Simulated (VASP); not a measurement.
A 63-atom supercell of SiC (zinc blende) holds B on the C site with a neighbouring Si vacancy in charge state +1. Two states are compared, one without spin polarisation (closed shell, 0 μB) and one with the total moment held at 2 μB. Each has its own atomic positions from PBE, which are kept fixed for a single HSE06 energy. Method: HSE06 screened hybrid, VASP's PBE PAW potentials (set 64) (plane waves; VASP). Settings: PREC = Normal, LREAL = Auto, ISYM = 0, NELECT = 250.0, EDIFF = 1E-5, 400 eV cut-off, 1×1×1 Γ-centred mesh, Gaussian smearing of 0.050 eV, potentials Si C B.

The cell is charged, with a uniform compensating background. The supercell is sampled at Γ alone, which is coarse: total energies, pressure and levels can be off, energies of defects by several tenths of an eV.

Task: Which spin state lies lower, and by how much?

Result: The state with 0 μB lies lower, by 0.45 eV.

The cell is a supercell with a defect, built from SiC (zinc blende). The cell's shape comes from a PBE relaxation.
